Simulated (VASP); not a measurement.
Input:

```xyz
3
Lattice="1.8354 -3.1790 0.0000 1.8354 3.1790 0.0000 0.0000 0.0000 6.2445" Properties=species:S:1:pos:R:3 pbc="T T T"
Sn     0.0000     0.0000     0.0000
S      1.8354     1.0597     1.4625
S      1.8354    -1.0597     4.7820
```

Level of theory: r2SCAN meta-GGA, VASP's PBE PAW potentials (set 64) (plane waves; VASP). Run with 520 eV cut-off, 6×6×3 Γ-centred mesh, Gaussian smearing of 0.050 eV, potentials Sn_d S.

**Question.** Estimate the energy per atom (σ→0).

**Answer.** 
```yaml
energy per atom (σ→0): -14.076 eV/atom
```

The absolute energy has meaning only against runs of the same code, potentials and settings.

The compound is SnS2 in the 1T layered structure. It was relaxed first, which changed the volume by +7 %. The start is the result of an earlier pass.
